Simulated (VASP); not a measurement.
A convergence study with VASP on Cu3Au (space group no. 221 when undisturbed): a few settings are varied, all else stays as given below, so the limit is that of these other settings. One atom is moved off its site, so that forces are finite.

```
AuCu3
1.0
    3.76875     0.00000     0.00000
    0.00000     3.76875     0.00000
    0.00000     0.00000     3.76875
Cu Au
3 1
Direct
  0.01327   0.50000   0.50000
  0.50000   0.00000   0.50000
  0.50000   0.50000   0.00000
  0.00000   0.00000   0.00000
```

Calculation: PBE GGA, VASP's PBE PAW potentials (set 64) (plane waves; VASP 6.6.1). The last row used: 300 eV cut-off, 9×9×9 Γ-centred mesh, Fermi-Dirac smearing of 0.10 eV, potentials Cu Au.

Unless said otherwise, spin-orbit coupling is left out, though it shifts the bands of the heavy elements here.

| setting | E (eV/atom) | pressure (GPa) | irreducible k-points |
|---|---|---|---|
| NBANDS = 22 | -3.5964 | 0.30 | 75 |
| NBANDS = 23 | -3.6475 | -0.19 | 75 |
| NBANDS = 24 | -3.6503 | … | 75 |
| NBANDS = 25 | -3.6503 | -0.30 | 75 |
| NBANDS = 26 | -3.6503 | -0.32 | 75 |
| NBANDS = 28 | -3.6503 | -0.36 | 75 |
| NBANDS = 32 | -3.6503 | -0.37 | 75 |
| NBANDS = 38 | -3.6503 | -0.30 | 75 |
| NBANDS = 54 | -3.6503 | -0.39 | 75 |

### Question
Roughly what pressure belongs in the gap?

### Answer

- NBANDS = 24, pressure (GPa): -0.29
From 24 bands on, the pressure scatters between -0.29 and -0.39 GPa without a steady trend, while the energy stays the same to the digits shown. Differences within that range are numerical noise.

VASP warned of too few bands at NBANDS = 22; NBANDS = 23; NBANDS = 24.

Left out are rungs that failed or repeat a setting and relaxations that didn't move; long series are thinned to 24 rows.

The structure is a typed Cu3Au crystal (space group no. 221). The cell was not relaxed at this level, it is distorted from the ideal structure.
